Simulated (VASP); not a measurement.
# A VASP study of MnS (Browneite) (PBEsol + U): structure first, properties next, part 7 of 10

Wanted: the relaxed cell of MnS (Browneite) and its properties. The start is a cell from a database of measured crystal structures.

VASP 6.6.1, plane waves and PAW; the level of theory is named at each step.

Still holding for the runs below: The magnetic order is the lowest of the few collinear ones that converged above; longer or canted patterns were not tried. The cell is doubled for it, so bands and modes from the zone boundary of the chemical cell fold onto Γ and the labels are those of the larger cell.

So far. Step 8 (Density, ELF and potential (PBEsol + U)): In this run the pressure is -0.02 GPa, small enough to go on. Step 9 (Band structure (PBEsol + U)): The path finds the gap of the mesh within 0.02 eV, so the mesh comes close to both band edges.

**10. Density of states (PBEsol + U)**

Level of this step: PBEsol, DFT+U (Mn d 4 eV), spin-polarised from an antiferromagnetic start; plane waves and PAW (Mn_pv, S) (VASP).

Here the states are counted by energy and projected on the atoms. The mesh is finer than in the run before.

File INCAR:

```
SYSTEM = MnS
PREC = Accurate
ENCUT = 400
EDIFF = 1E-06
NELM = 100
ISMEAR = -5
SIGMA = 0.05
LREAL = .FALSE.
ALGO = Normal
GGA = PS
NBANDS = 35
ISPIN = 2
MAGMOM = 4.475 -4.475 0 0
LDAU = .TRUE.
LDAUTYPE = 2
LDAUL = 2 -1
LDAUU = 4 0
LDAUJ = 0 0
LDAUPRINT = 1
LASPH = .TRUE.
LMAXMIX = 4
LORBIT = 11
LWAVE = .FALSE.
LCHARG = .FALSE.
KPAR = 4
NEDOS = 2001
```

File POSCAR:

```
MnS
1.0
    0.0000000000      5.6408816588      5.5124629910
    2.8204408294      2.8204408294      5.5124629910
    2.8204408294      2.8204408294      0.0000000000
Mn S
2 2
Direct
    0.0000000000      0.0000000000      0.0000000000
    0.5000000000      0.0000000000      0.0000000000
    0.0000000000      0.2500000000      0.2500000000
    0.5000000000      0.2500000000      0.2500000000
```

File KPOINTS:

```
Automatic mesh
0
Gamma
12 12 12
0 0 0
```

The projector-augmented-wave data sets are Mn_pv and S (PBE family, release 64).

On the command line:

```bash
> mpirun -np 4 vasp_std
```

The log of the run:

```text
[... set-up lines as in an earlier step ...]
 entering main loop
       N       E                     dE             d eps       ncg     rms          rms(c)
DAV:   1     0.328570310479E+03    0.32857E+03   -0.17683E+04 30240   0.922E+02
DAV:   2    -0.369574111350E+01   -0.33227E+03   -0.31507E+03 28926   0.295E+02
DAV:   3    -0.266611382955E+02   -0.22965E+02   -0.22645E+02 32617   0.870E+01
DAV:   4    -0.270919763912E+02   -0.43084E+00   -0.43006E+00 30503   0.122E+01
DAV:   5    -0.270996969055E+02   -0.77205E-02   -0.77196E-02 32171   0.176E+00    0.141E+01
DAV:   6    -0.266294364494E+02    0.47026E+00   -0.12596E+01 29408   0.358E+01    0.164E+01
DAV:   7    -0.273765977755E+02   -0.74716E+00   -0.25397E+00 29314   0.983E+00    0.923E+00
DAV:   8    -0.273607201185E+02    0.15878E-01   -0.18015E-01 31449   0.348E+00    0.504E+00
DAV:   9    -0.273541095902E+02    0.66105E-02   -0.40357E-02 29342   0.151E+00    0.441E-01
DAV:  10    -0.273552168651E+02   -0.11073E-02   -0.89582E-03 29469   0.112E+00    0.330E-01
DAV:  11    -0.273554962828E+02   -0.27942E-03   -0.12969E-03 30215   0.197E-01    0.200E-01
DAV:  12    -0.273556084338E+02   -0.11215E-03   -0.22364E-04 29236   0.799E-02    0.897E-02
DAV:  13    -0.273556619688E+02   -0.53535E-04   -0.29340E-05 30845   0.520E-02    0.349E-02
DAV:  14    -0.273556573202E+02    0.46487E-05   -0.18375E-05 31701   0.195E-02    0.148E-02
DAV:  15    -0.273556627128E+02   -0.53926E-05   -0.34639E-06 29733   0.175E-02    0.525E-03
DAV:  16    -0.273556628697E+02   -0.15698E-06   -0.93642E-07 16249   0.504E-03
   1 F= -.27355663E+02 E0= -.27355663E+02  d E =0.000000E+00  mag=    -0.0000
```

Elapsed: 7.8 min, on 4 MPI ranks of AMD EPYC 7R43, shared host; peak memory 2.6 GiB; 31 min of CPU time.

From OUTCAR (step 10):

```text
   k-points           NKPTS =    196   k-points in BZ     NKDIM =    196   number of bands    NBANDS=     35

   NELECT =      38.0000    total number of electrons

atom =   1  type =  1  l = 2

 onsite density matrix

spin component  1

  0.9304 -0.0000  0.0000  0.0000 -0.0000
 -0.0000  0.9335  0.0000  0.0000 -0.0000
  0.0000  0.0000  0.9310 -0.0000 -0.0000
  0.0000  0.0000 -0.0000  0.9335 -0.0000
 -0.0000 -0.0000 -0.0000 -0.0000  0.9300

spin component  2

  0.0751 -0.0000  0.0000  0.0000  0.0000
 -0.0000  0.0665  0.0000 -0.0000 -0.0000
  0.0000  0.0000  0.0202 -0.0000  0.0000
  0.0000 -0.0000 -0.0000  0.0665 -0.0000
  0.0000 -0.0000  0.0000 -0.0000  0.0232

 occupancies and eigenvectors

  o =  0.0202  v =  0.0000  0.0000  0.0000  0.0000  0.0000  0.0000  0.0000  1.0000  0.0000 -0.0000      0.0000  0.0000  0.0000  0.0000  0.0000  0.0000  0.0000  0.0000  0.0000  0.0000
  o =  0.0232  v =  0.0000  0.0000  0.0000  0.0000  0.0000  0.0000 -0.0000 -0.0000 -0.0000 -1.0000      0.0000  0.0000  0.0000  0.0000  0.0000  0.0000  0.0000  0.0000  0.0000  0.0000
  o =  0.0665  v =  0.0000  0.0000  0.0000  0.0000  0.0000  0.0000 -0.0178 -0.0000 -0.9998  0.0000      0.0000  0.0000  0.0000  0.0000  0.0000  0.0000  0.0000  0.0000  0.0000  0.0000
  o =  0.0665  v =  0.0000  0.0000  0.0000  0.0000  0.0000  0.0000  0.9998 -0.0000 -0.0178 -0.0000      0.0000  0.0000  0.0000  0.0000  0.0000  0.0000  0.0000  0.0000  0.0000  0.0000
  o =  0.0751  v =  0.0000  0.0000  0.0000  0.0000  0.0000  1.0000  0.0000  0.0000  0.0000  0.0000      0.0000  0.0000  0.0000  0.0000  0.0000  0.0000  0.0000  0.0000  0.0000  0.0000
  o =  0.9300  v =  0.0000 -0.0000 -0.0000 -0.0000 -1.0000  0.0000  0.0000  0.0000  0.0000  0.0000      0.0000  0.0000  0.0000  0.0000  0.0000  0.0000  0.0000  0.0000  0.0000  0.0000
  o =  0.9304  v =  1.0000  0.0000  0.0000  0.0000  0.0000  0.0000  0.0000  0.0000  0.0000  0.0000      0.0000  0.0000  0.0000  0.0000  0.0000  0.0000  0.0000  0.0000  0.0000  0.0000
  o =  0.9310  v =  0.0000  0.0000 -1.0000 -0.0000  0.0000  0.0000  0.0000  0.0000  0.0000  0.0000      0.0000  0.0000  0.0000  0.0000  0.0000  0.0000  0.0000  0.0000  0.0000  0.0000
  o =  0.9335  v =  0.0000 -0.5497  0.0000 -0.8353  0.0000  0.0000  0.0000  0.0000  0.0000  0.0000      0.0000  0.0000  0.0000  0.0000  0.0000  0.0000  0.0000  0.0000  0.0000  0.0000
  o =  0.9335  v =  0.0000 -0.8353 -0.0000  0.5497  0.0000  0.0000  0.0000  0.0000  0.0000  0.0000      0.0000  0.0000  0.0000  0.0000  0.0000  0.0000  0.0000  0.0000  0.0000  0.0000

atom =   2  type =  1  l = 2

 onsite density matrix

spin component  1

spin component  2

 occupancies and eigenvectors

  o =  0.0202  v =  0.0000  0.0000 -1.0000 -0.0000 -0.0000  0.0000  0.0000  0.0000  0.0000  0.0000      0.0000  0.0000  0.0000  0.0000  0.0000  0.0000  0.0000  0.0000  0.0000  0.0000
  o =  0.0232  v =  0.0000  0.0000  0.0000  0.0000 -1.0000  0.0000  0.0000  0.0000  0.0000  0.0000      0.0000  0.0000  0.0000  0.0000  0.0000  0.0000  0.0000  0.0000  0.0000  0.0000
  o =  0.0665  v =  0.0000  0.0191 -0.0000  0.9998  0.0000  0.0000  0.0000  0.0000  0.0000  0.0000      0.0000  0.0000  0.0000  0.0000  0.0000  0.0000  0.0000  0.0000  0.0000  0.0000
  o =  0.0665  v =  0.0000 -0.9998 -0.0000  0.0191 -0.0000  0.0000  0.0000  0.0000  0.0000  0.0000      0.0000  0.0000  0.0000  0.0000  0.0000  0.0000  0.0000  0.0000  0.0000  0.0000
  o =  0.0751  v =  1.0000  0.0000  0.0000  0.0000  0.0000  0.0000  0.0000  0.0000  0.0000  0.0000      0.0000  0.0000  0.0000  0.0000  0.0000  0.0000  0.0000  0.0000  0.0000  0.0000
  o =  0.9300  v =  0.0000  0.0000  0.0000  0.0000  0.0000  0.0000 -0.0000 -0.0000 -0.0000 -1.0000      0.0000  0.0000  0.0000  0.0000  0.0000  0.0000  0.0000  0.0000  0.0000  0.0000
  o =  0.9304  v =  0.0000  0.0000  0.0000  0.0000  0.0000  1.0000  0.0000  0.0000  0.0000  0.0000      0.0000  0.0000  0.0000  0.0000  0.0000  0.0000  0.0000  0.0000  0.0000  0.0000
  o =  0.9310  v =  0.0000  0.0000  0.0000  0.0000  0.0000  0.0000  0.0000 -1.0000 -0.0000  0.0000      0.0000  0.0000  0.0000  0.0000  0.0000  0.0000  0.0000  0.0000  0.0000  0.0000
  o =  0.9335  v =  0.0000  0.0000  0.0000  0.0000  0.0000  0.0000 -0.5542 -0.0000  0.8324 -0.0000      0.0000  0.0000  0.0000  0.0000  0.0000  0.0000  0.0000  0.0000  0.0000  0.0000
  o =  0.9335  v =  0.0000  0.0000  0.0000  0.0000  0.0000  0.0000 -0.8324  0.0000 -0.5542  0.0000      0.0000  0.0000  0.0000  0.0000  0.0000  0.0000  0.0000  0.0000  0.0000  0.0000

 E-fermi :   3.0565

 spin component 1
 k-point     1 :       0.0000    0.0000    0.0000
  band No.  band energies     occupation
    ...
     15       1.1070      1.00000
     16       1.1070      1.00000
     17       2.7095      1.00000
     18       3.0373      1.00000
     19       3.0373      1.00000
     20       5.7047      0.00000
     21       6.2657      0.00000
     22       6.5212      0.00000
     23       7.1048      0.00000
     24       8.1562      0.00000
    ...

 k-point     2 :       0.0833    0.0000    0.0000
  band No.  band energies     occupation
    ...
     15       1.0003      1.00000
     16       1.1541      1.00000
     17       2.6486      1.00000
     18       2.8598      1.00000
     19       3.0249      1.00000
     20       5.9041      0.00000
     21       6.3598      0.00000
     22       6.5682      0.00000
     23       7.0992      0.00000
     24       8.1154      0.00000
    ...

  Total       -0.0148641     -0.0148641     -0.0209750      0.0000000     -0.0000000      0.0000000
  in kB       -0.2715443     -0.2715443     -0.3831796      0.0000000     -0.0000000      0.0000000
  external PRESSURE =      -0.3087561 kB  Pullay stress =       0.0000000 kB

 POSITION                                       TOTAL-FORCE (eV/Angst)
 -----------------------------------------------------------------------------------
      0.00000      0.00000      0.00000         0.000000      0.000000      0.000000
      0.00000      2.82044      2.75623         0.000000      0.000000      0.000000
      1.41022      1.41022      1.37812        -0.000000     -0.000000     -0.000000
      1.41022      4.23066      4.13435        -0.000000     -0.000000     -0.000000
 -----------------------------------------------------------------------------------
    total drift:                               -0.000008     -0.000012      0.000003

  FREE ENERGIE OF THE ION-ELECTRON SYSTEM (eV)
  ---------------------------------------------------
  free  energy   TOTEN  =       -27.3556628697 eV

  energy  without entropy=      -27.3556628697  energy(sigma->0) =      -27.35566287

 magnetization (x)
# of ion       s       p       d       tot
------------------------------------------
    1        0.032   0.046   4.397   4.475
    2       -0.032  -0.046  -4.397  -4.475
    3        0.000   0.000   0.000   0.000
    4        0.000   0.000   0.000   0.000
--------------------------------------------------
tot         -0.000   0.000   0.000   0.000

[... 8 parts as in an earlier step ...]

[... 9 further parts left out ...]
```

This step gave:

```
irreducible k-points : 196
Fermi energy         : 3.057 eV
pressure             : -0.03088 GPa
```

The density of states has structure finer than the step of the table below, so its rows give means over 1 eV, whole bins alone (the curve runs from -12.0 to 6.14 eV). Peaks (eV: height): total -11.5: 10.3, -4.2: 17.4, -3.6: 11.4, 4.0: 11.6; Mn d -4.2: 11.1, -3.6: 8.23, 4.0: 8.21, 4.7: 5.82; S p -4.2: 2.34, -1.8: 1.61, -1.3: 1.70, -0.4: 1.48; Mn s -4.3: 0.307, -3.6: 0.163, -3.2: 0.314, 3.5: 0.156; Mn p -11.5: 0.155, -1.9: 0.188, -1.3: 0.177, 4.7: 0.153.

States under -12.0 eV and over 6.1 eV are left out; both spin channels agree and are summed. Density of states against energy, zero at the valence-band top; means over each step; values in states/eV/cell:

```tsv
energy (eV)	total	Mn d	S p	Mn s	Mn p	S s
-11	1.72	0.0455	2.4e-4	0.00901	0.0267	1.11
-10	0	0	0	0	0	0
-9	0	0	0	0	0	0
-8	0	0	0	0	0	0
-7	0	0	0	0	0	0
-6	0	0	0	0	0	0
-5	0.212	0.111	0.0339	0.00594	0.00105	1.7e-4
-4	8.87	5.40	1.17	0.175	0.0633	0.0187
-3	4.10	2.01	0.707	0.184	0.0497	0.0314
-2	3.06	0.676	1.02	0.0562	0.118	0.0132
-1	4.00	1.03	1.35	0.0379	0.151	0.0236
0	1.76	0.486	0.636	0.00718	0.0633	0.00380
1	0	0	0	0	0	0
2	0	0	0	0	0	0
3	1.99	1.06	0.0451	0.0328	0.0398	0.0220
4	6.10	4.02	0.167	0.111	0.0953	0.0628
5	3.08	1.80	0.186	0.104	0.0756	0.0942
```

The gap on this mesh is 2.64 eV. In the top eV of the valence band the largest shares in the PAW spheres are S p 35 % and Mn d 27 %; in the lowest eV of the conduction band, Mn d 56 %. The rest lies in smaller channels or between the spheres.

[end of part 7 of 10]

[Lines on the potential files, build, host, timing and source positions are cut from VASP's logs without a mark.]

[Logs are printed without paths, hosts, clocks, repeated set-up lines and the standing remarks that a program may print on its own settings, such as how far it seeks lower states.]

[Hosts, paths, dates, database ids (printed as entryN), source tags and the programs' standing remarks are cut or masked in the printed files.]

[A measured line is paired with the nearest computed mode of its activity, which favours agreement.]

[In band tables of VASP the shares of atoms and orbitals are scaled to a sum of 1 inside the atoms' spheres.]
